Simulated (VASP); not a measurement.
# Driving VASP from ASE on LaB6, part 2 of 3

Do runs on LaB6 driven from ASE scripts give what the hand-typed input gives? All runs use PBEsol. The start is a cell from a database of measured crystal structures.

VASP 6.6.1; PBEsol; plane waves and PAW (La, B).

Still holding for the runs below: This run has no spin polarisation. Its electron count is odd, so without a moment it is a metal by construction.

So far. Step 2 (Reference run): The pressure is -3.58 GPa and the largest force 0.593 eV/Å, so the cell is not at a minimum at these settings. Step 3 (Total energy, forces and stress (PBEsol, through ASE)): The energy equals that of the run typed by hand within 0.01 meV an atom.

## (4) A single point (PBEsol, through ASE)

The single point through ASE, with the structure read from a CIF with its space group.

File run.py:

```python
import numpy as np
from ase.calculators.vasp import Vasp
from ase.io import read
from ase.dft.bandgap import bandgap

atoms = read('LaB6.cif')

calc = Vasp(
    xc='pbesol',
    pp='PBE',
    prec='Accurate',
    encut=420,
    ediff=1e-06,
    nelm=100,
    ismear=-1,
    sigma=0.05,
    lreal=False,
    algo='Normal',
    nbands=21,
    lasph=True,
    lorbit=11,
    lwave=False,
    lcharg=False,
    kpar=8,
    isif=2,
    pp_version='64',
    setups={'La': '', 'B': ''},
    kpts=(7, 7, 7),
    gamma=True,
    txt='vasp.out',
)
atoms.calc = calc

print("energy (eV):", round(atoms.get_potential_energy(), 6))
print("Fermi level (eV):", round(calc.get_fermi_level(), 4))
print("forces (eV/A):")
print(np.round(atoms.get_forces(), 4))
print("stress (GPa, Voigt, tension positive):", np.round(atoms.get_stress() * 160.21766, 3))
gap, p1, p2 = bandgap(calc, direct=False)
print("gap on the mesh (eV):", round(gap, 4))
```

File LaB6.cif:

```cif
data_LaB6
_cell_length_a 4.15700000
_cell_length_b 4.15700000
_cell_length_c 4.15700000
_cell_angle_alpha 90.00000000
_cell_angle_beta 90.00000000
_cell_angle_gamma 90.00000000
_space_group_name_H-M_alt 'Pm-3m'
_space_group_name_Hall '-P 4 2 3'
_space_group_IT_number 221
loop_
_space_group_symop_operation_xyz
'x,y,z'
'-x,-y,-z'
'-y,x,z'
'y,-x,-z'
'-x,-y,z'
'x,y,-z'
'y,-x,z'
'-y,x,-z'
'x,-y,-z'
'-x,y,z'
'-y,-x,-z'
'y,x,z'
'-x,y,-z'
'x,-y,z'
'y,x,-z'
'-y,-x,z'
'z,x,y'
'-z,-x,-y'
'z,-y,x'
'-z,y,-x'
'z,-x,-y'
'-z,x,y'
'z,y,-x'
'-z,-y,x'
'-z,x,-y'
'z,-x,y'
'-z,-y,-x'
'z,y,x'
'-z,-x,y'
'z,x,-y'
'-z,y,x'
'z,-y,-x'
'y,z,x'
'-y,-z,-x'
'x,z,-y'
'-x,-z,y'
'-y,z,-x'
'y,-z,x'
'-x,z,y'
'x,-z,-y'
'-y,-z,x'
'y,z,-x'
'-x,-z,-y'
'x,z,y'
'y,-z,-x'
'-y,z,x'
'x,-z,y'
'-x,z,-y'
loop_
_atom_site_label
_atom_site_type_symbol
_atom_site_symmetry_multiplicity
_atom_site_Wyckoff_symbol
_atom_site_fract_x
_atom_site_fract_y
_atom_site_fract_z
_atom_site_occupancy
La1 La 1 a 0.0000000000 0.0000000000 0.0000000000 1
B1 B 6 f 0.1975000000 0.5000000000 0.5000000000 1
```

PAW data sets: La and B (PBE family, release 64).

Run with:

```bash
$ export ASE_VASP_COMMAND="mpirun -np 8 vasp_std"
$ python run.py
```

What it wrote:

```text
energy (eV): -51.474822
Fermi level (eV): 8.4476
forces (eV/A):
[[ 0.      0.      0.    ]
 [ 0.5928  0.     -0.    ]
 [-0.5928 -0.      0.    ]
 [ 0.      0.5928 -0.    ]
 [ 0.     -0.5928  0.    ]
 [ 0.      0.      0.5928]
 [-0.     -0.     -0.5928]]
stress (GPa, Voigt, tension positive): [ 3.577  3.577  3.577  0.    -0.    -0.   ]
gap on the mesh (eV): 0.0
```

The job ended after 6 s (8 MPI ranks of Intel Xeon 6975P-C (Granite Rapids), shared host; peak memory 1.4 GiB; 39 s of CPU time).

The INCAR that ASE wrote:

```
ENCUT = 420.000000
SIGMA = 0.050000
EDIFF = 1.00e-06
ALGO = Normal
GGA = PS
PREC = Accurate
ISIF = 2
ISMEAR = -1
KPAR = 8
LORBIT = 11
NBANDS = 21
NELM = 100
LASPH = .TRUE.
LCHARG = .FALSE.
LWAVE = .FALSE.
LREAL = .FALSE.
```

The KPOINTS that ASE wrote:

```
KPOINTS created by Atomic Simulation Environment
0
Gamma
7 7 7
0 0 0
```

vasp.out:

```text
[... set-up lines as in an earlier step ...]
 entering main loop
       N       E                     dE             d eps       ncg     rms          rms(c)
[... 1 cycle as in an earlier step ...]
DAV:   2    -0.289363392240E+02   -0.22527E+03   -0.20596E+03  1112   0.276E+02
DAV:   3    -0.545598915585E+02   -0.25624E+02   -0.24473E+02  1199   0.145E+02
DAV:   4    -0.555390237074E+02   -0.97913E+00   -0.97443E+00  1548   0.208E+01
DAV:   5    -0.555755840303E+02   -0.36560E-01   -0.36463E-01  1286   0.340E+00    0.889E+00
DAV:   6    -0.517938853919E+02    0.37817E+01   -0.93666E+00  1300   0.170E+01    0.453E+00
DAV:   7    -0.515231734681E+02    0.27071E+00   -0.41861E+00  1448   0.102E+01    0.183E+00
DAV:   8    -0.516291502851E+02   -0.10598E+00   -0.20985E+00  1443   0.132E+01    0.140E+00
DAV:   9    -0.515011521559E+02    0.12800E+00   -0.32546E-01  1417   0.439E+00    0.676E-01
DAV:  10    -0.514818899444E+02    0.19262E-01   -0.19664E-01  1459   0.345E+00    0.132E-01
DAV:  11    -0.514827367401E+02   -0.84680E-03   -0.92649E-03  1491   0.643E-01    0.109E-01
[... 1 cycle as in an earlier step ...]
DAV:  13    -0.514822259558E+02    0.24226E-03   -0.11719E-03  1448   0.266E-01    0.103E-02
DAV:  14    -0.514822341851E+02   -0.82294E-05   -0.59704E-05  1376   0.554E-02    0.789E-03
DAV:  15    -0.514822319150E+02    0.22702E-05   -0.35575E-05  1600   0.531E-02    0.484E-03
DAV:  16    -0.514822320165E+02   -0.10151E-06   -0.19168E-06  1248   0.974E-03
   1 F= -.51482232E+02 E0= -.51474822E+02  d E =-.148208E-01
```

OUTCAR, selected parts (step 4):

```text
The static configuration has the point symmetry O_h .

 Found     20 irreducible k-points:

   NELECT =      29.0000    total number of electrons

 E-fermi :   8.4476

  Total       -1.6038124     -1.6038124     -1.6038124      0.0000000      0.0000000      0.0000000
  in kB      -35.7704240    -35.7704240    -35.7704240      0.0000000      0.0000000      0.0000000
  external PRESSURE =     -35.7704240 kB  Pullay stress =       0.0000000 kB

 POSITION                                       TOTAL-FORCE (eV/Angst)
 -----------------------------------------------------------------------------------
      0.00000      0.00000      0.00000         0.000000      0.000000      0.000000
      0.82101      2.07850      2.07850         0.592830      0.000000     -0.000000
      3.33599      2.07850      2.07850        -0.592830     -0.000000      0.000000
      2.07850      0.82101      2.07850         0.000000      0.592830     -0.000000
      2.07850      3.33599      2.07850         0.000000     -0.592830      0.000000
      2.07850      2.07850      0.82101         0.000000      0.000000      0.592830
      2.07850      2.07850      3.33599        -0.000000     -0.000000     -0.592830
 -----------------------------------------------------------------------------------
    total drift:                               -0.000000     -0.000000      0.000000

  FREE ENERGIE OF THE ION-ELECTRON SYSTEM (eV)
  ---------------------------------------------------
  free  energy   TOTEN  =       -51.4822320165 eV

  energy  without entropy=      -51.4674111751  energy(sigma->0) =      -51.47482160

[... 15 parts as in an earlier step ...]

[... 1 further part left out ...]
```

Force by atom:

```tsv
atom	x (eV/Å)	y (eV/Å)	z (eV/Å)	size
La1	0.000	0.000	0.000	0.000
B2	0.593	0.000	0.000	0.593
B3	-0.593	0.000	0.000	0.593
B4	0.000	0.593	0.000	0.593
B5	0.000	-0.593	0.000	0.593
B6	0.000	0.000	0.593	0.593
B7	0.000	0.000	-0.593	0.593
```

The energy equals that of the run typed by hand within 0.01 meV an atom.

## (5) Relaxing cell and atoms (PBEsol, through ASE)

The start need not lie at this functional's minimum. ISIF = 3 frees volume, shape and positions, and EDIFFG sets the threshold on forces and stress at which the search stops.

run.py: that of step 4 with these lines changed.

```diff
@@ -3,3 +3,2 @@
 from ase.io import read
-from ase.dft.bandgap import bandgap
 
@@ -24,3 +23,6 @@
     kpar=8,
-    isif=2,
+    ibrion=2,
+    nsw=60,
+    isif=3,
+    ediffg=-0.01,
     pp_version='64',
@@ -38,3 +40,5 @@
 print("stress (GPa, Voigt, tension positive):", np.round(atoms.get_stress() * 160.21766, 3))
-gap, p1, p2 = bandgap(calc, direct=False)
-print("gap on the mesh (eV):", round(gap, 4))
+print("cell (A, degrees):", np.round(atoms.cell.cellpar(), 4))
+print("volume (A^3):", round(atoms.get_volume(), 4))
+print("positions:")
+print(np.round(atoms.get_scaled_positions(), 5))
```

File LaB6.cif:

```cif
data_LaB6
_cell_length_a 4.15700000
_cell_length_b 4.15700000
_cell_length_c 4.15700000
_cell_angle_alpha 90.00000000
_cell_angle_beta 90.00000000
_cell_angle_gamma 90.00000000
_space_group_name_H-M_alt 'P1'
_space_group_name_Hall 'P 1'
_space_group_IT_number 1
loop_
_space_group_symop_operation_xyz
'x,y,z'
loop_
_atom_site_label
_atom_site_type_symbol
_atom_site_symmetry_multiplicity
_atom_site_Wyckoff_symbol
_atom_site_fract_x
_atom_site_fract_y
_atom_site_fract_z
_atom_site_occupancy
La1 La 1 a 0.0000000000 0.0000000000 0.0000000000 1
B1 B 1 a 0.1975000000 0.5000000000 0.5000000000 1
B2 B 1 a 0.5000000000 0.1975000000 0.5000000000 1
B3 B 1 a 0.8025000000 0.5000000000 0.5000000000 1
B4 B 1 a 0.5000000000 0.8025000000 0.5000000000 1
B5 B 1 a 0.5000000000 0.5000000000 0.1975000000 1
B6 B 1 a 0.5000000000 0.5000000000 0.8025000000 1
```

What it wrote:

```text
energy (eV): -51.504113
Fermi level (eV): 8.6361
forces (eV/A):
[[-0.     -0.     -0.    ]
 [-0.0048  0.     -0.    ]
 [-0.     -0.0048 -0.    ]
 [ 0.0048 -0.     -0.    ]
 [ 0.      0.0048 -0.    ]
 [-0.     -0.     -0.0048]
 [ 0.      0.      0.0048]]
stress (GPa, Voigt, tension positive): [-0.025 -0.025 -0.025 -0.     0.    -0.   ]
cell (A, degrees): [ 4.1317  4.1317  4.1317 90.     90.     90.    ]
volume (A^3): 70.531
positions:
[[0.      0.      0.     ]
 [0.19952 0.5     0.5    ]
 [0.5     0.19952 0.5    ]
 [0.80048 0.5     0.5    ]
 [0.5     0.80048 0.5    ]
 [0.5     0.5     0.19952]
 [0.5     0.5     0.80048]]
```

Wall time 19 s (8 MPI ranks); peak memory 1.6 GiB; 2.4 min of CPU time.

The INCAR that ASE wrote:

```
ENCUT = 420.000000
SIGMA = 0.050000
EDIFF = 1.00e-06
EDIFFG = -1.00e-02
ALGO = Normal
GGA = PS
PREC = Accurate
IBRION = 2
ISIF = 3
ISMEAR = -1
KPAR = 8
LORBIT = 11
NBANDS = 21
NELM = 100
NSW = 60
LASPH = .TRUE.
LCHARG = .FALSE.
LWAVE = .FALSE.
LREAL = .FALSE.
```

ASE turned this into the KPOINTS:

```
KPOINTS created by Atomic Simulation Environment
0
Gamma
7 7 7
0 0 0
```

vasp.out:

```text
[... set-up lines as in an earlier step ...]
 entering main loop
       N       E                     dE             d eps       ncg     rms          rms(c)
[... 16 cycles as in an earlier step ...]
   1 F= -.51482232E+02 E0= -.51474822E+02  d E =-.514822E+02
 curvature:   0.00 expect dE= 0.000E+00 dE for cont linesearch  0.000E+00
 trial: gam= 0.00000 g(F)=  0.102E+00 g(S)=  0.532E-01 ort = 0.000E+00 (trialstep = 0.100E+01)
 search vector abs. value=  0.155E+00
 bond charge predicted
       N       E                     dE             d eps       ncg     rms          rms(c)
DAV:   1    -0.515308205549E+02   -0.48589E-01   -0.10512E+01  1221   0.234E+01    0.181E+00
DAV:   2    -0.514336572616E+02    0.97163E-01   -0.48437E-01  1362   0.759E+00    0.806E-01
DAV:   3    -0.514152613542E+02    0.18396E-01   -0.11172E-01  1358   0.280E+00    0.188E-01
DAV:   4    -0.514152746394E+02   -0.13285E-04   -0.36690E-02  1394   0.178E+00    0.169E-01
DAV:   5    -0.514139695877E+02    0.13051E-02   -0.10232E-02  1460   0.975E-01    0.631E-02
DAV:   6    -0.514140449589E+02   -0.75371E-04   -0.65566E-04  1220   0.158E-01    0.668E-02
DAV:   7    -0.514140695372E+02   -0.24578E-04   -0.93472E-05  1513   0.695E-02    0.519E-02
DAV:   8    -0.514141398347E+02   -0.70297E-04   -0.90832E-04  1332   0.277E-01    0.304E-02
DAV:   9    -0.514141047004E+02    0.35134E-04   -0.95043E-05  1409   0.815E-02    0.176E-02
DAV:  10    -0.514141037031E+02    0.99729E-06   -0.44252E-06  1176   0.124E-02
   2 F= -.51414104E+02 E0= -.51405456E+02  d E =0.681283E-01
[...]
3 F= -.51510030E+02 E0= -.51502055E+02  d E =-.277975E-01
[...]
4 F= -.51510035E+02 E0= -.51502050E+02  d E =-.278025E-01
[...]
5 F= -.51511381E+02 E0= -.51503596E+02  d E =-.134598E-02
 trial-energy change:   -0.001346  1 .order   -0.001309   -0.005974    0.003356
 step:   0.5634(harm=  0.5587)  dis= 0.00174  next Energy=   -51.511973 (dE=-0.194E-02)
 bond charge predicted
       N       E                     dE             d eps       ncg     rms          rms(c)
DAV:   1    -0.515129655023E+02   -0.15856E-02   -0.40491E-02  1220   0.170E+00    0.161E-01
DAV:   2    -0.515121176489E+02    0.84785E-03   -0.31426E-03  1384   0.657E-01    0.597E-02
DAV:   3    -0.515119743456E+02    0.14330E-03   -0.53966E-04  1358   0.185E-01    0.121E-02
DAV:   4    -0.515119703242E+02    0.40214E-05   -0.56061E-05  1592   0.501E-02    0.678E-03
DAV:   5    -0.515119697473E+02    0.57684E-06   -0.39041E-06  1250   0.128E-02
   6 F= -.51511970E+02 E0= -.51504113E+02  d E =-.193522E-02
 curvature:  -0.29 expect dE=-0.271E-05 dE for cont linesearch -0.518E-07
 trial: gam=-0.00222 g(F)=  0.667E-05 g(S)=  0.258E-05 ort =-0.357E-04 (trialstep = 0.811E+00)
 search vector abs. value=  0.944E-05
 reached required accuracy - stopping structural energy minimisation
```

OUTCAR, selected parts (step 5):

```text
   NELECT =      29.0000    total number of electrons

 E-fermi :   8.6361

 k-point     1 :       0.0000    0.0000    0.0000
  band No.  band energies     occupation
    ...
     10       1.6666      2.00000
     11       1.6666      2.00000
     12       6.7614      2.00000
     13       6.7614      2.00000
     14       6.7614      2.00000
     15       8.8563      0.02418
     16       8.8563      0.02418
     17       8.8563      0.02418
     18      10.1445      0.00000
     19      10.1445      0.00000
    ...

  Total        0.0111756      0.0111756      0.0111756      0.0000000      0.0000000     -0.0000000
  in kB        0.2538651      0.2538651      0.2538651      0.0000000      0.0000000     -0.0000000
  external PRESSURE =       0.2538651 kB  Pullay stress =       0.0000000 kB

 POSITION                                       TOTAL-FORCE (eV/Angst)
 -----------------------------------------------------------------------------------
      4.13168     -0.00000     -0.00000        -0.000000     -0.000000     -0.000000
      0.82437      2.06584      2.06584        -0.004799      0.000000     -0.000000
      2.06584      0.82437      2.06584        -0.000000     -0.004799     -0.000000
      3.30731      2.06584      2.06584         0.004799     -0.000000     -0.000000
      2.06584      3.30731      2.06584         0.000000      0.004799     -0.000000
      2.06584      2.06584      0.82437        -0.000000     -0.000000     -0.004799
      2.06584      2.06584      3.30731         0.000000      0.000000      0.004799
 -----------------------------------------------------------------------------------
    total drift:                               -0.000000      0.000000     -0.000000

  FREE ENERGIE OF THE ION-ELECTRON SYSTEM (eV)
  ---------------------------------------------------
  free  energy   TOTEN  =       -51.5119697473 eV

  energy  without entropy=      -51.4962555392  energy(sigma->0) =      -51.50411264

 reached required accuracy - stopping structural energy minimisation

[... 7 parts as in an earlier step ...]

[... 10 further parts left out ...]
```

CONTCAR:

```
La B
   1.00000000000000
     4.1316792180996069   -0.0000000000000000   -0.0000000000000000
     0.0000000000000000    4.1316792180996069    0.0000000000000000
     0.0000000000000000    0.0000000000000000    4.1316792180996069
  La              B
     1     6
Direct
     1.0000000000000000    0.0000000000000000    0.0000000000000000
     0.1995248386969352    0.5000000000000000    0.5000000000000000
     0.5000000000000000    0.1995248386969352    0.5000000000000000
     0.8004751613030648    0.5000000000000000    0.5000000000000000
     0.5000000000000000    0.8004751613030648    0.5000000000000000
     0.5000000000000000    0.5000000000000000    0.1995248386969352
     0.5000000000000000    0.5000000000000000    0.8004751613030648
```

The run keeps the 48 symmetry operations of its start, so it cannot find a distortion of lower symmetry.

Step by step:

```tsv
step	energy less that of the first step (eV)	largest force (eV/Å)	pressure (GPa)	volume (Å³)
1	0.0000	0.5928	-3.58	71.84
2	0.0681	1.4065	4.22	69.48
3	-0.0278	0.0798	-1.08	70.99
4	-0.0278	0.0939	-1.03	70.98
5	-0.0291	0.0463	0.61	70.29
6	-0.0297	0.0048	0.03	70.53
```

```tsv
conventional cell, symmetrised	before	after	change
a (Å)	4.157	4.132	-0.6 %
b (Å)	4.157	4.132	-0.6 %
c (Å)	4.157	4.132	-0.6 %
volume (Å³/atom)	10.26	10.08	-1.8 %
```

The relaxed structure:

```xyz
7
Lattice="4.1317 0.0000 0.0000 0.0000 4.1317 0.0000 0.0000 0.0000 4.1317" Properties=species:S:1:pos:R:3 pbc="T T T"
La    0.0000    0.0000    0.0000
B     0.8244    2.0658    2.0658
B     2.0658    0.8244    2.0658
B     3.3073    2.0658    2.0658
B     2.0658    3.3073    2.0658
B     2.0658    2.0658    0.8244
B     2.0658    2.0658    3.3073
```

Numbers from this step:

* free energy (TOTEN): -51.5120 eV
* energy at zero smearing: -51.5041 eV
* Fermi energy: 8.636 eV
* pressure: 0.02539 GPa
* SCF cycles over all ionic steps: 50

It ends with a largest force of 0.005 eV/Å and a pressure of 0.03 GPa.

(Part 2 of 3 ends here.)

[Lines on the potential files, build, host, timing and source positions are cut from VASP's logs without a mark.]

[Logs are printed without paths, hosts, clocks, repeated set-up lines and the standing remarks that a program may print on its own settings, such as how far it seeks lower states.]

[Hosts, paths, dates, database ids (printed as entryN), source tags and the programs' standing remarks are cut or masked in the printed files.]

[A measured line is paired with the nearest computed mode of its activity, which favours agreement.]

[In band tables of VASP the shares of atoms and orbitals are scaled to a sum of 1 inside the atoms' spheres.]
